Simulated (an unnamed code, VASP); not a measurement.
# Te2Mo: VASP beside the unnamed code

One calculation is typed for both programs; each brings its own data sets. How far apart do they land? The cell is taken from a series of runs on this material, whose earlier steps may have relaxed, scaled, displaced or heated it; both programs get it as it stands.

Method: plane waves, with VASP 6.6.1 beside it; PBEsol, in the unnamed code.

**1. Starting point**

The cell holds 3 atoms: 1 Mo and 2 Te. Cell: a = 3.567 Å, b = 3.464 Å, c = 30.424 Å, α = 90.0°, β = 90.0°, γ = 121.0°. Vacuum lies along c.

As a file:

```xyz
3
Lattice="3.5668 0.0000 0.0000 -1.7834 2.9701 0.0000 0.0000 0.0000 30.4240" Properties=species:S:1:pos:R:3
Mo    0.0000    0.0000   10.0000
Te    0.0000    2.0042   11.8326
Te    1.7834    0.9659    8.1674
```

**2. VASP: zone-centre phonons, PBEsol**

Second derivatives magnify differences that forces hide, and they need a tight electronic threshold.

Lines of VASP's logs that name or quote its potential files are left out.

Input file INCAR:

```
SYSTEM = Te2Mo
PREC = Accurate
ENCUT = 500
EDIFF = 1E-08
NELM = 120
ISMEAR = 1
SIGMA = 0.2
LREAL = .FALSE.
ALGO = Normal
GGA = PS
NBANDS = 19
LASPH = .TRUE.
LORBIT = 11
LWAVE = .FALSE.
LCHARG = .FALSE.
ISIF = 2
IBRION = 8
GGA_COMPAT = .FALSE.
NELMDL = -8
KPAR = 2
```

Input file POSCAR:

```
Te2Mo
1.0
    3.5667869402      0.0000000000      0.0000000000
   -1.7833934701      2.9701231731      0.0000000000
    0.0000000000      0.0000000000     30.4240000000
Mo Te
1 2
Direct
    0.0000000000      0.0000000000      0.3286878780
    0.3373961524      0.6747923049      0.3889226168
    0.6626038476      0.3252076951      0.2684531392
```

Input file KPOINTS:

```
Automatic mesh
0
Gamma
15 15 1
0 0 0
```

Potentials, in the order of the species: Mo_sv and Te (PBE family, release 64).

Run with:

```sh
$ mpirun -np 2 vasp_std
```

Numbers of over 12 decimals in the logs are rounded to 6 here.

Log:

```text
[banner, memory and clock lines left out]
running    2 mpi-ranks, on    1 nodes
 distrk:  each k-point on    1 cores,    2 groups
 distr:  one band on    1 cores,    1 groups

 POSCAR found type information on POSCAR MoTe
 POSCAR found :  2 types and       3 ions
|                                                                             |
|               ----> ADVICE to this user running VASP <----                  |
|                                                                             |
|     You enforced a specific xc type in the INCAR file but a different       |
|     [... a line on the potential file left out ...]
|     I HOPE YOU KNOW WHAT YOU ARE DOING!                                     |
|                                                                             |

 LDA part: xc-table for (Slater+PW92), standard interpolation
 POSCAR, INCAR and KPOINTS ok, starting setup
 FFT: planning ... GRIDC
 FFT: planning ... GRID_SOFT
 FFT: planning ... GRID
 WAVECAR not read
 entering main loop
       N       E                     dE             d eps       ncg     rms          rms(c)
DAV:   1     0.129663231121E+03    0.12966E+03   -0.11894E+04  3440   0.962E+02
DAV:   2    -0.874913131282E+01   -0.13841E+03   -0.13620E+03  3428   0.192E+02
DAV:   3    -0.195833044807E+02   -0.10834E+02   -0.10689E+02  3407   0.468E+01
DAV:   4    -0.198205319947E+02   -0.23723E+00   -0.23635E+00  3592   0.715E+00
DAV:   5    -0.198233037518E+02   -0.27718E-02   -0.27704E-02  3357   0.854E-01
DAV:   6    -0.198233683814E+02   -0.64630E-04   -0.64627E-04  3675   0.107E-01
DAV:   7    -0.198233692676E+02   -0.88623E-06   -0.88586E-06  3342   0.125E-02
DAV:   8    -0.198233692925E+02   -0.24822E-07   -0.24705E-07  3730   0.163E-03    0.158E+01
DAV:   9    -0.193762677152E+02    0.44710E+00   -0.50093E+00  2489   0.125E+01    0.616E+00
DAV:  10    -0.194149268321E+02   -0.38659E-01   -0.60236E+00  2599   0.110E+01    0.476E+00
DAV:  11    -0.190687760213E+02    0.34615E+00   -0.18408E+00  2555   0.655E+00    0.144E+00
DAV:  12    -0.190730022760E+02   -0.42263E-02   -0.11760E-01  2992   0.182E+00    0.874E-01
DAV:  13    -0.190657120070E+02    0.72903E-02   -0.41693E-02  2678   0.116E+00    0.191E-01
DAV:  14    -0.190656966990E+02    0.15308E-04   -0.12361E-03  3101   0.208E-01    0.113E-01
[...]
DAV:  24    -0.190663668774E+02   -0.51609E-05   -0.15672E-07  2800   0.105E-03    0.145E-03
DAV:  25    -0.190663690518E+02   -0.21744E-05   -0.19229E-08  2461   0.420E-04    0.514E-04
DAV:  26    -0.190663705775E+02   -0.15258E-05   -0.15062E-08  2272   0.396E-04    0.443E-04
DAV:  27    -0.190663712679E+02   -0.69036E-06   -0.59141E-09  2460   0.349E-04    0.356E-04
DAV:  28    -0.190663714569E+02   -0.18901E-06    0.12569E-09  2137   0.130E-04    0.143E-04
DAV:  29    -0.190663715186E+02   -0.61655E-07    0.20639E-09  1914   0.120E-04    0.566E-05
DAV:  30    -0.190663715347E+02   -0.16088E-07    0.25750E-09  1792   0.428E-05    0.351E-05
DAV:  31    -0.190663715414E+02   -0.67093E-08    0.26568E-09  1617   0.194E-05
   1 F= -.19066372E+02 E0= -.19067297E+02  d E =0.277754E-02
 Linear response reoptimize wavefunctions to high precision
DAV:   1    -0.190663715433E+02   -0.19631E-08    0.26776E-09  1921   0.117E-05
DAV:   2    -0.190663715433E+02   -0.72760E-11    0.26873E-09  1528   0.372E-06
DAV:   3    -0.190663715433E+02    0.40018E-10    0.26864E-09  1480   0.186E-06
 Linear response DOF=           6
 Linear response progress:
  Degree of freedom:   1/  6
       N       E                     dE             d eps       ncg     rms          rms(c)
RMM:   1    -0.784952372847E+00   -0.78495E+00    0.41210E+00  2609   0.212E+01
RMM:   2    -0.582535794238E+00    0.20242E+00   -0.30911E-01  3665   0.382E+00    0.110E-01
RMM:   3    -0.583384879676E+00   -0.84909E-03   -0.56935E-03  4787   0.519E-01    0.576E-02
RMM:   4    -0.582831633606E+00    0.55325E-03   -0.44293E-04  5324   0.132E-01    0.224E-02
RMM:   5    -0.582672177183E+00    0.15946E-03   -0.74445E-05  5459   0.444E-02    0.472E-03
[...]
RMM:  10    -0.582735444034E+00   -0.17370E-06   -0.37135E-07  5930   0.898E-04    0.853E-05
RMM:  11    -0.582735864937E+00   -0.42090E-06   -0.43494E-07  5655   0.490E-04    0.671E-05
RMM:  12    -0.582737244892E+00   -0.13800E-05   -0.38184E-09  5052   0.361E-04    0.985E-06
RMM:  13    -0.582737102543E+00    0.14235E-06   -0.17855E-08  5469   0.178E-04    0.793E-06
RMM:  14    -0.582737230729E+00   -0.12819E-06   -0.43548E-08  5700   0.104E-04    0.480E-06
RMM:  15    -0.582737329502E+00   -0.98773E-07   -0.25980E-09  5655   0.641E-05    0.106E-06
RMM:  16    -0.582737332036E+00   -0.25338E-08   -0.24193E-08  5724   0.375E-05    0.187E-06
 first order change of Fermi-energy   0.10367E-02
 force on displaced ion       1 direction 1 :  -7.187   0.000   0.000
 Linear response progress:
  Degree of freedom:   2/  6
       N       E                     dE             d eps       ncg     rms          rms(c)
RMM:   1    -0.780475025228E+00   -0.78048E+00    0.41945E+00  2579   0.213E+01
RMM:   2    -0.577316267173E+00    0.20316E+00   -0.31210E-01  3651   0.393E+00    0.114E-01
RMM:   3    -0.578102853894E+00   -0.78659E-03   -0.61319E-03  4825   0.540E-01    0.580E-02
RMM:   4    -0.577492837198E+00    0.61002E-03   -0.48232E-04  5420   0.137E-01    0.241E-02
[...]
RMM:   5    -0.719258216512E+00    0.33403E-03   -0.77978E-05  5135   0.513E-02    0.155E-02
RMM:   6    -0.719260109369E+00   -0.18929E-05   -0.21574E-05  5417   0.196E-02    0.447E-03
RMM:   7    -0.719285197848E+00   -0.25088E-04   -0.37965E-06  4929   0.910E-03    0.425E-03
RMM:   8    -0.719289442675E+00   -0.42448E-05   -0.11461E-06  5488   0.357E-03    0.344E-03
RMM:   9    -0.719289932054E+00   -0.48938E-06    0.11732E-06  5890   0.162E-03    0.331E-03
RMM:  10    -0.719300268494E+00   -0.10336E-04   -0.15340E-07  4613   0.205E-03    0.208E-03
RMM:  11    -0.719294692937E+00    0.55756E-05   -0.22874E-07  4694   0.938E-04    0.363E-04
RMM:  12    -0.719293983448E+00    0.70949E-06   -0.23409E-07  5433   0.434E-04    0.160E-04
RMM:  13    -0.719292956991E+00    0.10265E-05    0.83503E-09  5063   0.362E-04    0.127E-04
RMM:  14    -0.719293183407E+00   -0.22642E-06   -0.10933E-07  5020   0.194E-04    0.959E-05
RMM:  15    -0.719294111848E+00   -0.92844E-06   -0.94301E-08  4943   0.263E-04    0.215E-05
RMM:  16    -0.719293966813E+00    0.14504E-06   -0.11557E-07  4821   0.102E-04    0.277E-05
RMM:  17    -0.719294033668E+00   -0.66856E-07   -0.38805E-08  5053   0.541E-05    0.261E-05
RMM:  18    -0.719293950143E+00    0.83525E-07   -0.30602E-08  4728   0.325E-05    0.317E-06
RMM:  19    -0.719293965245E+00   -0.15101E-07   -0.13914E-08  4995   0.166E-05    0.239E-06
RMM:  20    -0.719294006135E+00   -0.40890E-07   -0.30613E-09  5224   0.120E-05    0.239E-06
RMM:  21    -0.719294014366E+00   -0.82313E-08   -0.53710E-09  5169   0.775E-06    0.797E-07
 first order change of Fermi-energy   0.74476E-03
 force on displaced ion       1 direction 3 :   0.000  -0.473 -16.313
 Linear response progress:
  Degree of freedom:   4/  6
       N       E                     dE             d eps       ncg     rms          rms(c)
RMM:   1    -0.407546841817E-01   -0.40755E-01   -0.10220E-02 10641   0.933E-01
RMM:   2    -0.372909081868E-01    0.34638E-02   -0.40625E-03  7343   0.306E-01    0.704E-02
RMM:   3    -0.373598996050E-01   -0.68991E-04   -0.28466E-04  7355   0.774E-02    0.407E-02
RMM:   4    -0.373687288256E-01   -0.88292E-05   -0.25859E-05  7644   0.246E-02    0.252E-02
RMM:   5    -0.373820961382E-01   -0.13367E-04   -0.11623E-05  7150   0.163E-02    0.279E-03
RMM:   6    -0.373758848433E-01    0.62113E-05   -0.10452E-06  7704   0.439E-03    0.104E-03
RMM:   7    -0.373731644097E-01    0.27204E-05    0.37670E-08  7244   0.145E-03    0.690E-04
RMM:   8    -0.373720448776E-01    0.11195E-05    0.14122E-08  7343   0.659E-04    0.485E-04
RMM:   9    -0.373717855280E-01    0.25935E-06   -0.16919E-08  7705   0.262E-04    0.799E-05
RMM:  10    -0.373717104764E-01    0.75052E-07   -0.12414E-09  8285   0.775E-05    0.335E-05
RMM:  11    -0.373716956649E-01    0.14811E-07   -0.90191E-09  7768   0.214E-05    0.419E-06
RMM:  12    -0.373716799919E-01    0.15673E-07   -0.24771E-09  7870   0.796E-06    0.238E-06
RMM:  13    -0.373716788453E-01    0.11466E-08   -0.55545E-09  7134   0.334E-06    0.828E-07
 first order change of Fermi-energy  -0.51663E-03
 force on displaced ion       2 direction 1 :  -4.714   0.004   0.002
 Linear response progress:
  Degree of freedom:   5/  6
       N       E                     dE             d eps       ncg     rms          rms(c)
RMM:   1    -0.397964876533E-01   -0.39796E-01   -0.13724E-02  6033   0.918E-01
RMM:   2    -0.362596724069E-01    0.35368E-02   -0.40936E-03  4150   0.301E-01    0.700E-02
RMM:   3    -0.363178564771E-01   -0.58184E-04   -0.28562E-04  4110   0.751E-02    0.401E-02
RMM:   4    -0.363238530187E-01   -0.59965E-05   -0.22333E-05  4186   0.248E-02    0.251E-02
RMM:   5    -0.363335502081E-01   -0.96972E-05   -0.10786E-05  3855   0.214E-02    0.134E-02
RMM:   6    -0.363314891883E-01    0.20610E-05   -0.56573E-06  3830   0.134E-02    0.195E-03
RMM:   7    -0.363261763060E-01    0.53129E-05   -0.65650E-07  4418   0.377E-03    0.820E-04
RMM:   8    -0.363240345848E-01    0.21417E-05   -0.10184E-07  4404   0.786E-04    0.553E-04
RMM:   9    -0.363238309664E-01    0.20362E-06    0.38826E-08  4315   0.257E-04    0.209E-04
RMM:  10    -0.363236100964E-01    0.22087E-06   -0.60796E-10  4419   0.109E-04    0.235E-05
RMM:  11    -0.363235981669E-01    0.11929E-07   -0.94473E-10  4462   0.305E-05    0.147E-05
RMM:  12    -0.363236103665E-01   -0.12200E-07   -0.20776E-09  4317   0.124E-05    0.761E-06
RMM:  13    -0.363236029235E-01    0.74430E-08   -0.65804E-10  4251   0.690E-06    0.349E-06
 first order change of Fermi-energy  -0.56273E-01
 force on displaced ion       2 direction 2 :  -0.000  -5.075  -0.242
 Linear response progress:
  Degree of freedom:   6/  6
       N       E                     dE             d eps       ncg     rms          rms(c)
RMM:   1    -0.916878653557E-01   -0.91688E-01    0.19618E-02  5992   0.110E+00
RMM:   2    -0.869758003502E-01    0.47121E-02   -0.63109E-03  4196   0.365E-01    0.186E-01
RMM:   3    -0.869283686382E-01    0.47432E-04   -0.10445E-03  3812   0.174E-01    0.173E-01
RMM:   4    -0.868637392050E-01    0.64629E-04   -0.21254E-04  3802   0.836E-02    0.109E-01
RMM:   5    -0.869096894205E-01   -0.45950E-04   -0.10943E-04  3821   0.597E-02    0.931E-02
RMM:   6    -0.868921513916E-01    0.17538E-04   -0.89861E-05  3807   0.569E-02    0.893E-03
RMM:   7    -0.868935799412E-01   -0.14285E-05   -0.84455E-06  4364   0.151E-02    0.841E-03
RMM:   8    -0.868926981052E-01    0.88184E-06   -0.48391E-07  4178   0.336E-03    0.565E-03
RMM:   9    -0.868934213989E-01   -0.72329E-06   -0.88530E-08  4395   0.124E-03    0.291E-03
RMM:  10    -0.868944574255E-01   -0.10360E-05   -0.91759E-08  3953   0.158E-03    0.754E-04
RMM:  11    -0.868948173255E-01   -0.35990E-06   -0.18426E-08  4085   0.400E-04    0.491E-04
RMM:  12    -0.868963044890E-01   -0.14872E-05   -0.37944E-08  4110   0.418E-04    0.721E-04
RMM:  13    -0.868977520874E-01   -0.14476E-05   -0.45352E-08  4412   0.247E-04    0.220E-04
RMM:  14    -0.868982625690E-01   -0.51048E-06   -0.12900E-08  4281   0.137E-04    0.382E-04
RMM:  15    -0.868985292014E-01   -0.26663E-06   -0.42431E-08  4523   0.129E-04    0.283E-05
RMM:  16    -0.868985731072E-01   -0.43906E-07   -0.40247E-08  4604   0.625E-05    0.117E-04
RMM:  17    -0.868986789788E-01   -0.10587E-06   -0.10175E-08  4517   0.659E-05    0.343E-05
RMM:  18    -0.868986705090E-01    0.84698E-08   -0.20321E-08  4473   0.383E-05    0.139E-05
 first order change of Fermi-energy  -0.19607E+00
 force on displaced ion       2 direction 3 :   0.000  -0.244 -10.108
 Linear response finished
```

Hardware: 2 MPI ranks of Intel Xeon Platinum 8488C (Sapphire Rapids), shared host.

From OUTCAR (step 2):

```text
ion  position               nearest neighbor table
   1  0.000  0.000  0.329-   3 2.72   2 2.72   3 2.73   2 2.73   3 2.73   2 2.73
   2  0.337  0.675  0.389-   1 2.72   1 2.73   1 2.73
   3  0.663  0.325  0.268-   1 2.72   1 2.73   1 2.73

  LATTYP: Found a base centered orthorhombic cell.
 ALAT       =     3.5667869402
 B/A-ratio  =     1.6654334688
 C/A-ratio  =     8.5298058197

 Subroutine GETGRP returns: Found  4 space group operations
 (whereof  2 operations were pure point group operations)

The static configuration has the point symmetry C_1h.
 The point group associated with its full space group is C_2h.

 Found     64 irreducible k-points:

   k-points           NKPTS =     64   k-points in BZ     NKDIM =     64   number of bands    NBANDS=     19

   dimension x,y,z NGX =    28 NGY =   28 NGZ =  224
   dimension x,y,z NGXF=    56 NGYF=   56 NGZF=  448

   ENCUT  =  500.0 eV  36.75 Ry    6.06 a.u.   6.50  6.32 55.47*2*pi/ulx,y,z

   NELECT =      26.0000    total number of electrons

 k-points in reciprocal lattice and weights: Automatic mesh
   0.00000000  0.00000000  0.00000000       0.004
   0.06666667  0.00000000  0.00000000       0.018
   0.13333333  0.00000000  0.00000000       0.018
   0.20000000 -0.00000000  0.00000000       0.018
   0.26666667  0.00000000  0.00000000       0.018
   0.33333333  0.00000000  0.00000000       0.018
   0.40000000  0.00000000  0.00000000       0.018
   0.46666667  0.00000000  0.00000000       0.018
   0.00000000  0.06666667  0.00000000       0.009
[...]
0.00000000  0.46666667  0.00000000       0.009
   0.06666667  0.46666667  0.00000000       0.009

 average (electrostatic) potential at core
       1 -83.1382       2 -95.8831       3 -95.8831

  Total       -2.1016990      0.0696668      0.0895055      0.0000000      0.0010175      0.0000000
  in kB      -10.4475189      0.3463125      0.4449306      0.0000000      0.0050581      0.0000000
  external PRESSURE =      -3.2187586 kB  Pullay stress =       0.0000000 kB

  energy-cutoff  :      500.00
  volume of cell :      322.31
      direct lattice vectors                 reciprocal lattice vectors
     3.566786940  0.000000000  0.000000000     0.280364377  0.168343187  0.000000000
    -1.783393470  2.970123173  0.000000000     0.000000000  0.336686374  0.000000000
     0.000000000  0.000000000 30.424000000     0.000000000  0.000000000  0.032868788

 POSITION                                       TOTAL-FORCE (eV/Angst)
 -----------------------------------------------------------------------------------
      0.00000      0.00000     10.00000         0.000000      0.000000      0.000000
     -0.00000      2.00422     11.83258         0.000000      0.000463      0.026695
      1.78339      0.96591      8.16742        -0.000000     -0.000463     -0.026695
 -----------------------------------------------------------------------------------
    total drift:                                0.000000     -0.000002      0.000042

 Eigenvectors and eigenvalues of the dynamical matrix
 ----------------------------------------------------

   1 f  =    7.567969 THz    47.550949 2PiTHz  252.440259 cm-1    31.298589 meV
             X         Y         Z           dx          dy          dz
      0.000000  0.000000 10.000000     0.000000   -0.049335   -0.851078
     -0.000000  2.004216 11.832582     0.000000    0.021218    0.369007
      1.783393  0.965907  8.167418    -0.000000    0.021218    0.369007

   2 f  =    5.358035 THz    33.665525 2PiTHz  178.724798 cm-1    22.159041 meV
             X         Y         Z           dx          dy          dz
      0.000000  0.000000 10.000000    -0.000000   -0.851096    0.049150
     -0.000000  2.004216 11.832582     0.000000    0.368985   -0.021432
      1.783393  0.965907  8.167418     0.000000    0.368985   -0.021432

   3 f  =    5.021108 THz    31.548552 2PiTHz  167.486134 cm-1    20.765625 meV
             X         Y         Z           dx          dy          dz
      0.000000  0.000000 10.000000    -0.852172    0.000000   -0.000000
     -0.000000  2.004216 11.832582     0.370002   -0.000000   -0.000000
      1.783393  0.965907  8.167418     0.370002   -0.000000    0.000000

   4 f  =    4.808003 THz    30.209576 2PiTHz  160.377728 cm-1    19.884295 meV
             X         Y         Z           dx          dy          dz
      0.000000  0.000000 10.000000    -0.000000   -0.000000   -0.000000
     -0.000000  2.004216 11.832582     0.000000    0.029843    0.706477
      1.783393  0.965907  8.167418     0.000000   -0.029843   -0.706477

   5 f  =    3.398930 THz    21.356107 2PiTHz  113.376102 cm-1    14.056839 meV
             X         Y         Z           dx          dy          dz
      0.000000  0.000000 10.000000    -0.000000   -0.000000   -0.000000
     -0.000000  2.004216 11.832582     0.000000    0.706477   -0.029843
      1.783393  0.965907  8.167418    -0.000000   -0.706477    0.029843

   6 f  =    3.339833 THz    20.984789 2PiTHz  111.404836 cm-1    13.812433 meV
             X         Y         Z           dx          dy          dz
      0.000000  0.000000 10.000000     0.000000   -0.000000    0.000000
     -0.000000  2.004216 11.832582     0.707107   -0.000000    0.000000
      1.783393  0.965907  8.167418    -0.707107    0.000000    0.000000

   7 f/i=    0.000795 THz     0.004997 2PiTHz    0.026530 cm-1     0.003289 meV
             X         Y         Z           dx          dy          dz
      0.000000  0.000000 10.000000     0.000000   -0.054599   -0.519843
     -0.000000  2.004216 11.832582     0.000000   -0.063167   -0.599501
      1.783393  0.965907  8.167418     0.000000   -0.063167   -0.599501

   8 f/i=    0.001573 THz     0.009882 2PiTHz    0.052463 cm-1     0.006505 meV
             X         Y         Z           dx          dy          dz
      0.000000  0.000000 10.000000    -0.000000    0.519827   -0.054902
     -0.000000  2.004216 11.832582    -0.000000    0.599508   -0.063035
      1.783393  0.965907  8.167418    -0.000000    0.599508   -0.063035

   9 f/i=    0.003255 THz     0.020452 2PiTHz    0.108577 cm-1     0.013462 meV
             X         Y         Z           dx          dy          dz
      0.000000  0.000000 10.000000     0.523261    0.000000    0.000000
     -0.000000  2.004216 11.832582     0.602577    0.000000    0.000000
      1.783393  0.965907  8.167418     0.602577    0.000000    0.000000

 ELASTIC MODULI CONTR FROM IONIC RELAXATION (kBar)
 Direction    XX          YY          ZZ          XY          YZ          ZX
 --------------------------------------------------------------------------------
 XX        -108.1319    -59.8381   -186.3162     -0.0000     61.8147      0.0000
 YY         -59.8381   -101.7076   -177.6697     -0.0000    -72.1435      0.0000
 ZZ        -186.3162   -177.6697   -402.0885     -0.0000     -9.0995      0.0000
 XY          -0.0000     -0.0000     -0.0000    -20.8672     -0.0000     57.3215
 YZ          61.8147    -72.1435     -9.0995     -0.0000   -200.2262      0.0000
 ZX           0.0000      0.0000      0.0000     57.3215      0.0000   -157.4604
 --------------------------------------------------------------------------------
```

This run has no spin polarisation, so a moment on Mo, if there is one, isn't seen.

[end of part 1 of 2]

[Lines on the potential files, build, host, timing and source positions are cut from VASP's logs without a mark.]

[Logs are printed without paths, hosts, clocks, repeated set-up lines and the standing remarks that a program may print on its own settings, such as how far it seeks lower states.]

[Hosts, paths, dates, database ids (printed as entryN), source tags and the programs' standing remarks are cut or masked in the printed files.]

[VASP runs that did not converge can be left out without a line of their own.]
